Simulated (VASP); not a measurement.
# Ru3C2O8 (P1) in VASP: single point with PBE

Aim: the single point of Ru3C2O8 with PBE.

All numbers are computed with VASP 6.6.1; they aren't measurements. Logs are shortened: lines on timing, memory, paths and dates and some standing lists are left out, and cuts for length are marked.

## (1) Starting point

The typed cell holds 13 atoms: a = 4.590 Å, b = 4.671 Å, c = 6.497 Å, α = 89.58°, β = 111.58°, γ = 59.81°.

The cell was built by a generator and needn't be a form met in nature.

## (2) Single point, PBE

Contents of INCAR:

```
PREC = Accurate
ENCUT = 520
EDIFF = 1E-7
ISMEAR = -1
SIGMA = 0.1
LREAL = F
LASPH = T
NELM = 100
ALGO = Fast
ISIF = 2
LWAVE = F
LCHARG = F
GGA = PE
NBANDS = 61
```

Contents of KPOINTS:

```
Automatic mesh
0
Gamma
  5 5 3
  0 0.5 0
```

Contents of POSCAR:

```
Ru3C2O8
1.0
    1.6322620000     -4.2893840000     -0.0406270000
    1.7034410000     -1.8280690000     -3.9469720000
    4.7963710000      4.3821330000     -0.0165510000
Ru O C
3 8 2
Direct
    0.4210460000      0.8131350000      0.6398150000
    0.5183420000      0.2195980000      0.3723820000
    0.0386800000      0.9670520000      0.0133340000
    0.6612050000      0.6708730000      0.0035160000
    0.3594660000      0.3307920000      0.9786180000
    0.0922530000      0.2119380000      0.3355440000
    0.0345730000      0.7194610000      0.3224250000
    0.6128430000      0.7007730000      0.3176890000
    0.9936830000      0.7592580000      0.6914780000
    0.3983720000      0.3417450000      0.6952060000
    0.9888170000      0.2814990000      0.7104020000
    0.8467100000      0.6124360000      0.2690910000
    0.1184370000      0.4427130000      0.7195690000
```

Potentials or basis: VASP PAW PBE potentials, release 64 (Ru_pv, O, C).

Run with:

```
$ cat potpaw_PBE.64/Ru_pv/POTCAR potpaw_PBE.64/O/POTCAR potpaw_PBE.64/C/POTCAR > POTCAR
$ mpirun -np 1 vasp_std > vasp.out
```

OUTCAR:

```text
PREC = Accurate
   ENCUT = 520
   EDIFF = 1E-7
   ISMEAR = -1
   LREAL = F
   LASPH = T
   NELM = 100
   ISIF = 2
   GGA = PE

 ion  position               nearest neighbor table
   1  0.421  0.813  0.640-   4 2.14   6 2.14   9 2.24  10 2.29  11 2.29   7 2.39  11 2.40   9 2.40
                            10 2.45   8 2.52  13 2.59  13 2.70   2 2.86   2 3.21   2 3.25
   2  0.518  0.220  0.372-   6 1.90   7 2.18   8 2.29   9 2.36   5 2.36  10 2.36  12 2.47   7 2.49
                             8 2.54  11 2.59  12 2.69   1 2.86   1 3.21   1 3.25   3 3.25   3 3.29
   3  0.039  0.967  0.013-   8 2.29   9 2.30  11 2.32   7 2.32   6 2.39   4 2.50  10 2.51   5 2.61
                             5 2.63   2 3.25   2 3.29
   4  0.661  0.671  0.004-  12 1.57   1 2.14   3 2.50
   5  0.359  0.331  0.979-  13 1.54  10 1.92   2 2.36   3 2.61   3 2.63
   6  0.092  0.212  0.336-  12 1.57   2 1.90   1 2.14   3 2.39
   7  0.035  0.719  0.322-  12 1.15   2 2.18   3 2.32   1 2.39   2 2.49
   8  0.613  0.701  0.318-  12 1.11   3 2.29   2 2.29   1 2.52   2 2.54
   9  0.994  0.759  0.691-  13 1.27  10 1.89   1 2.24   3 2.30   2 2.36   1 2.40
  10  0.398  0.342  0.695-  13 1.20   9 1.89   5 1.92   1 2.29   2 2.36   1 2.45   3 2.51
  11  0.989  0.281  0.710-  13 1.16   1 2.29   3 2.32   1 2.40   2 2.59
  12  0.847  0.612  0.269-   8 1.11   7 1.15   4 1.57   6 1.57   2 2.47   2 2.69
  13  0.118  0.443  0.720-  11 1.16  10 1.20   9 1.27   5 1.54   1 2.59   1 2.70

  LATTYP: Found a triclinic cell.
 ALAT       =     4.6176475871
 B/A-ratio  =     1.6892191581
 C/A-ratio  =     1.0116442998
 COS(alpha) =     0.0009085138
 COS(beta)  =     0.5118006596
 COS(gamma) =     0.5667463278

  Lattice vectors:

 A1 = (  -0.0711790000,  -2.4613150000,   3.9063450000)
 A2 = (   6.3574540000,  -2.3685660000,   3.8491670000)
 A3 = (  -1.7034410000,   1.8280690000,   3.9469720000)

Analysis of symmetry for initial positions (statically):
=====================================================================
 Subroutine PRICEL returns:
 Original cell was already a primitive cell.

 Routine SETGRP: Setting up the symmetry group for a
 triclinic supercell.

 Subroutine GETGRP returns: Found  1 space group operations
 (whereof  1 operations were pure point group operations)
 out of a pool of  2 trial point group operations.

The static configuration has the point symmetry C_1 .

Analysis of symmetry for dynamics (positions and initial velocities):
=====================================================================
 Subroutine PRICEL returns:
 Original cell was already a primitive cell.

 Routine SETGRP: Setting up the symmetry group for a
 triclinic supercell.

 Subroutine GETGRP returns: Found  1 space group operations
 (whereof  1 operations were pure point group operations)
 out of a pool of  2 trial point group operations.

The dynamic configuration has the point symmetry C_1 .

 Subroutine INISYM returns: Found  1 space group operations
 (whereof  1 operations are pure point group operations),
 and found     1 'primitive' translations

----------------------------------------------------------------------------------------

                                     Primitive cell

  volume of cell :     108.7038

  direct lattice vectors                    reciprocal lattice vectors
     1.632262000 -4.289384000 -0.040627000     0.159391108 -0.173894155  0.149330642
     1.703441000 -1.828069000 -3.946972000    -0.002290873  0.001544074 -0.255062625
     4.796371000  4.382133000 -0.016551000     0.155061883  0.058629865  0.039767024

  length of vectors
     4.589634505  4.671416860  6.496809858     0.279185141  0.255077586  0.170478928

  position of ions in fractional coordinates (direct lattice)
     0.421046000  0.813135000  0.639815000
     0.518342000  0.219598000  0.372382000
     0.038680000  0.967052000  0.013334000
     0.661205000  0.670873000  0.003516000
     0.359466000  0.330792000  0.978618000
     0.092253000  0.211938000  0.335544000
     0.034573000  0.719461000  0.322425000
     0.612843000  0.700773000  0.317689000
     0.993683000  0.759258000  0.691478000
     0.398372000  0.341745000  0.695206000
     0.988817000  0.281499000  0.710402000
     0.846710000  0.612436000  0.269091000
[... 29 lines left out ...]
     0.031878222 -0.034778831  0.029866128     0.200000000  0.000000000  0.000000000
    -0.000458175  0.000308815 -0.051012525     0.000000000  0.200000000  0.000000000
     0.051687294  0.019543288  0.013255675     0.000000000  0.000000000  0.333333333

  Length of vectors
     0.055837028  0.051015517  0.056826309

  Shift w.r.t. Gamma in fractional coordinates (k-lattice)
     0.000000000  0.500000000  0.000000000

 Subroutine IBZKPT returns following result:
 ===========================================

 Found     38 irreducible k-points:

 Following reciprocal coordinates:
            Coordinates               Weight
  0.000000  0.100000  0.000000      2.000000
  0.200000  0.100000 -0.000000      2.000000
  0.400000  0.100000  0.000000      2.000000
 -0.400000  0.100000  0.000000      2.000000
 -0.200000  0.100000 -0.000000      2.000000
 -0.000000  0.300000  0.000000      2.000000
[... 16 lines left out ...]
 -0.200000  0.300000  0.333333      2.000000
  0.000000  0.500000  0.333333      2.000000
 [... further k-points ...]
   k-points           NKPTS =     38   k-points in BZ     NKDIM =     38   number of bands    NBANDS=     61
   number of dos      NEDOS =    301   number of ions     NIONS =     13
   total plane-waves  NPLWV =  62208
   dimension x,y,z NGX =    36 NGY =   36 NGZ =   48
   dimension x,y,z NGXF=    72 NGYF=   72 NGZF=   96
   ions per type =               3   8   2
   NGX,Y,Z   is equivalent  to a cutoff of  13.04, 12.81, 12.28 a.u.
   NGXF,Y,Z  is equivalent  to a cutoff of  26.08, 25.62, 24.57 a.u.
 SYSTEM =  unknown system
   PREC   = accura    normal or accurate (medium, high low for compatibility)
   ISTART =      0    job   : 0-new  1-cont  2-samecut
   ICHARG =      2    charge: 1-file 2-atom 10-const
   ISPIN  =      1    spin polarized calculation?
   LNONCOLLINEAR =      F non collinear calculations
   LSORBIT =      F    spin-orbit coupling
   LASPH  =      T    aspherical Exc in radial PAW
   ENCUT  =  520.0 eV  38.22 Ry    6.18 a.u.   8.53  8.69 12.08*2*pi/ulx,y,z
   NELM   =    100;   NELMIN=  2; NELMDL= -5     # of ELM steps
   EDIFF  = 0.1E-06   stopping-criterion for ELM
   LREAL  =      F    real-space projection
   EDIFFG = 0.1E-05   stopping-criterion for IOM
   NSW    =      0    number of steps for IOM
   IBRION =     -1    ionic relax: 0-MD 1-quasi-New 2-CG
   NFREE  =      0    steps in history (QN), initial steepest desc. (CG)
   ISIF   =      2    stress and relaxation
   ISYM   =      2    0-nonsym 1-usesym 2-fastsym
   POTIM  = 0.5000    time-step for ionic-motion
   TEBEG  =    0.0;   TEEND  =   0.0 temperature during run
   PSTRESS=    0.0 pullay stress
   NELECT =      98.0000    total number of electrons
   NUPDOWN=      -1.0000    fix difference up-down
   EMIN   =  10.00;   EMAX   =-10.00  energy-range for DOS
   EFERMI =   0.00;   METHOD = LEGACY
   ISMEAR =    -1;   SIGMA  =   0.10  broadening in eV -4-tet -1-fermi 0-gaus
   EFERMI_NEDOS =   21; number of points for ismear=-14 and -15
   IALGO  =     68    algorithm
   IMIX   =      4    mixing-type and parameters
     AMIX     =   0.40;   BMIX     =  1.00
     AMIX_MAG =   1.60;   BMIX_MAG =  1.00
  volume/ion in A,a.u.               =       8.36        56.43
  Fermi-wavevector in a.u.,A,eV,Ry     =   1.581498  2.988598 34.030024  2.501136
  Thomas-Fermi vector in A             =   2.681564
   LORBIT       =      0    0 simple, 1 ext, 2 COOP (PROOUT), +10 PAW based schemes
   GGA     = PE    functional components
   LHFCALC =     F    Hartree Fock is set to
   AEXX    =    0.0000 exact exchange contribution
   IVDW    =     0    specifies the selected vdW correction
   LEPSILON=     F    determine dielectric tensor
   LRPA    =     F    only Hartree local field effects (RPA)
 non-spin polarized calculation
 RMM-DIIS sequential band-by-band and
  energy-cutoff  :      520.00
  volume of cell :      108.70
 maximum number of plane-waves:      2948
 NGX is ok and might be reduce to    36
   NGX = 17   NGY = 17   NGZ = 25

 number of electron      97.9999996 magnetization

 Free energy of the ion-electron system (eV)
  ---------------------------------------------------
  ext. energy  EPLUGINS =         0.00000000
  ---------------------------------------------------
  free energy    TOTEN  =       -77.27462136 eV

  energy without entropy =      -76.81828606  energy(sigma->0) =      -77.04645371

 E-fermi :   8.8724     XC(G=0): -12.8701

 val. band max:        8.8702895198   @ k =  -0.2000  -0.3000   0.3333
 cond. band min:       8.8750095528   @ k =   0.2000   0.3000  -0.0000
 fundamental gap:      0.0047200330
 Fermi energy:         8.8724233335

 k-point     1 :       0.0000    0.1000    0.0000
  band No.  band energies     occupation
      1     -34.4304      2.00000
      2     -34.3068      2.00000
      3     -34.1190      2.00000
      4     -34.0817      2.00000
      5     -34.0706      2.00000
      6     -33.9917      2.00000
[... 1525 lines left out ...]
     60      16.1057      0.00000
     61      16.8923      0.00000

 [... further k-points ...]

------------------------ aborting loop because EDIFF is reached ----------------------------------------

  FORCE on cell =-STRESS in cart. coord.  units (eV):
  Direction    XX          YY          ZZ          XY          YZ          ZX
  --------------------------------------------------------------------------------------
  -------------------------------------------------------------------------------------
  Total       30.0470074     58.9031609     33.1217153    -13.2235010     -4.7765806     -6.9614577
  in kB      442.8608025    868.1696913    488.1787132   -194.9002844    -70.4016978   -102.6044519
  external PRESSURE =     599.7364023 kB  Pullay stress =       0.0000000 kB

 VOLUME and BASIS-vectors are now :
 -----------------------------------------------------------------------------
  energy-cutoff  :      520.00
  volume of cell :      108.70
      direct lattice vectors                 reciprocal lattice vectors
     1.632262000 -4.289384000 -0.040627000     0.159391108 -0.173894155  0.149330642
     1.703441000 -1.828069000 -3.946972000    -0.002290873  0.001544074 -0.255062625
     4.796371000  4.382133000 -0.016551000     0.155061883  0.058629865  0.039767024

 POSITION                                       TOTAL-FORCE (eV/Angst)
 -----------------------------------------------------------------------------------
      5.14117     -0.48874     -3.23712         2.174080      1.441892     -0.327466
      3.00622     -0.99298     -0.89397        -0.543495     -0.804300     -1.013097
      1.77441     -1.87532     -3.81872        -0.429811      0.380766     -0.645485
      2.23892     -4.04716     -2.67484        -1.989758     -0.851367     -0.372168
      5.84404      2.14184     -1.33643         7.376946      2.692058      1.351186
      2.12100      0.68725     -0.84581        -1.906622     -0.685091      1.173728
      2.82846     -0.05061     -2.84643         7.098821    -11.332564     -4.215216
      3.71780     -2.51762     -2.79609        -0.607474     17.684311     -4.921705
      6.23189     -2.62012     -3.04859        -0.190808      3.083279     -8.483120
      4.56686      0.71298     -1.37655        -0.931951    -13.144376      6.977258
      5.50088     -1.64294     -1.16300        -8.613115      9.333073      5.341801
      3.71596     -3.57225     -2.45612        -9.832775     -6.902472      8.514840
      4.39878      1.83592     -1.76410         8.395962     -0.895210     -3.380558
 -----------------------------------------------------------------------------------
    total drift:                                0.000175      0.000157     -0.000204

  FREE ENERGIE OF THE ION-ELECTRON SYSTEM (eV)
  ---------------------------------------------------
  free  energy   TOTEN  =       -77.2746213588 eV

  energy  without entropy=      -76.8182860575  energy(sigma->0) =      -77.04645371
```

It took 5.4 min on 1 thread of Intel Xeon Platinum 8259CL at 2.50GHz (Skylake/Cascade Lake), shared host; peak memory 0.36 GiB.

Results:

```
Free energy            : -77.2746 eV
Pressure               : 60.0 GPa
Largest force          : 18.366 eV/Å
Band gap on the k mesh : none (metal or under the smearing width)
```

Forces on the atoms (eV/Å):
```
Ru    2.174   1.442  -0.327
Ru   -0.543  -0.804  -1.013
Ru   -0.430   0.381  -0.645
O    -1.990  -0.851  -0.372
O     7.377   2.692   1.351
O    -1.907  -0.685   1.174
O     7.099 -11.333  -4.215
O    -0.607  17.684  -4.922
O    -0.191   3.083  -8.483
O    -0.932 -13.144   6.977
O    -8.613   9.333   5.342
C    -9.833  -6.902   8.515
C     8.396  -0.895  -3.381
```

Stress tensor (GPa, compression positive):
```
 44.29 -19.49 -10.26
-19.49  86.82  -7.04
-10.26  -7.04  48.82
```

Caveat: the pressure on the cell as given is tens of GPa; the standard files for N, O and F lose accuracy on very short bonds; forces of over 1 eV/Å show positions far from the minimum, so gaps and moduli don't describe the material at rest.
